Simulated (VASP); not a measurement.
Consider the following.

```yaml
crystal:
  lattice:
    - [1.94938, -3.37642, 0.00000]
    - [1.94938, 3.37642, 0.00000]
    - [0.00000, 0.00000, 5.27496]
  atoms:
    - { symbol: Mn, position: [0.00000, 0.00000, 0.50000] }
    - { symbol: Mn, position: [0.00000, 0.00000, 0.00000] }
    - { symbol: Sb, position: [0.33333, 0.66667, 0.25000] }
    - { symbol: Sb, position: [0.66667, 0.33333, 0.75000] }
```

Level of theory: LDA (Ceperley-Alder, Perdew-Zunger) with spin-orbit coupling, VASP's LDA PAW potentials (set 64) (plane waves; VASP 6.6.1). Run with 400 eV cut-off, 8×8×5 Γ-centred mesh, Gaussian smearing of 0.050 eV, potentials Mn_pv Sb. Starting moments (MAGMOM): 0 0 2.1 0 0 2.1 0 0 -0.1 0 0 -0.1.

Give the energies of bands 29 to 42 at the high-symmetry points, in eV from the Fermi level.

```csv
band,Γ,M,K,A,L,H
29,-0.86,-2.33,-1.73,-1.82,-1.60,-1.69
30,-0.85,-1.90,-1.64,-1.82,-1.60,-1.64
31,-0.79,-1.77,-1.55,-1.81,-1.54,-1.57
32,-0.74,-1.70,-1.03,-1.81,-1.54,-1.53
33,-0.26,-1.41,-0.94,-0.14,-1.34,-0.75
34,-0.20,-0.92,-0.85,-0.14,-1.34,-0.72
35,0.64,-0.92,-0.83,-0.14,-0.17,-0.71
36,0.78,-0.75,-0.01,-0.14,-0.17,-0.71
37,1.11,-0.18,0.04,0.53,0.26,-0.14
38,1.11,0.02,0.05,0.53,0.26,-0.14
39,1.15,0.33,0.11,1.16,0.30,0.01
40,1.22,0.56,0.37,1.16,0.30,0.03
41,1.39,0.65,1.02,2.71,0.91,0.86
42,2.74,0.98,1.06,2.71,0.91,0.88
```

It has no gap at this level: it comes out as a metal or semimetal.

The compound is MnSb in the NiAs type structure. It was relaxed first, which changed the volume by -19 %.
